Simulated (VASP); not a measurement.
All values below come from PBE GGA, VASP's PBE PAW potentials (set 64) (plane waves; VASP).

A VASP calculation is set up with these files.

### KPOINTS
```
Automatic mesh
0
Gamma
7 7 7
0 0 0
```

INCAR:
```
LREAL = .FALSE.   # projection in real space or not
PREC = Accurate
LMAXMIX = 4   # l cut-off of mixed one-centre charges
SIGMA = 0.05   # width (eV)
LCHARG = .FALSE.
ALGO = Normal
GGA = PE   # PBE
EDIFF = 1E-6
ISIF = 2   # forces and stress, cell fixed
ISMEAR = 0   # Gaussian
LASPH = .TRUE.   # aspherical one-centre terms
NELECT = 20.5
LWAVE = .FALSE.
NELM = 100
SYSTEM = Al3Sc
ENCUT = 400
```

### POSCAR
```
Al3Sc
1
    4.1380510000     0.0000000000     0.0000000000
    0.0000000000     4.0999910000     0.0000000000
    0.0000000000     0.0000000000     4.1803850000
Sc Al
1 3
Direct
  0.0000000000   0.0000000000   0.0000000000
  0.0000000000   0.5000000000   0.5000000000
  0.5000000000   0.0000000000   0.5000000000
  0.5206350000   0.5000000000   0.0000000000
```

POTCAR, in this order: Sc_sv Al (PBE.64 set). Program: vasp_std.

The cell is charged: it holds half an electron more than neutral Al3Sc, with a uniform compensating background. Its energy and pressure depend on that background and on the zero of the average potential, so they are not those of the neutral compound.

Q: What does the run give for the energy per atom (σ→0), pressure, largest force, band gap (on the k-mesh)?

A: 
| Quantity | Result |
|---|---|
| energy per atom (σ→0) | -3.934 eV/atom |
| band gap (on the k-mesh) | none (metal, semimetal or under 0.01 eV) |
| pressure | 8.53 GPa |
| largest force | 0.491 eV/Å |

### OSZICAR
```
...
DAV:   7    -0.157622864922E+02    0.51441E-01   -0.12720E-01  2644   0.339E+00    0.190E+00
DAV:   8    -0.157360867647E+02    0.26200E-01   -0.50602E-02  2858   0.216E+00    0.288E-01
DAV:   9    -0.157359394780E+02    0.14729E-03   -0.85054E-03  2836   0.117E+00    0.181E-01
DAV:  10    -0.157355905064E+02    0.34897E-03   -0.16211E-03  2978   0.462E-01    0.599E-02
DAV:  11    -0.157356191246E+02   -0.28618E-04   -0.17791E-04  2884   0.131E-01    0.507E-02
DAV:  12    -0.157355835189E+02    0.35606E-04   -0.25591E-04  2998   0.188E-01    0.526E-03
DAV:  13    -0.157355834262E+02    0.92785E-07   -0.33730E-06  1796   0.180E-02
   1 F= -.15735583E+02 E0= -.15734862E+02  d E =-.144203E-02
```

The compound is Al3Sc in the L1_2 structure, with the cubic cell strained to an orthorhombic one. The cell was not relaxed at this level, and one Al atom is displaced from its ideal site. The run is one of a series of settings (ISMEAR = 0, NELECT = 20.5, SIGMA = 0.05 against the base run), some of them coarse on purpose.
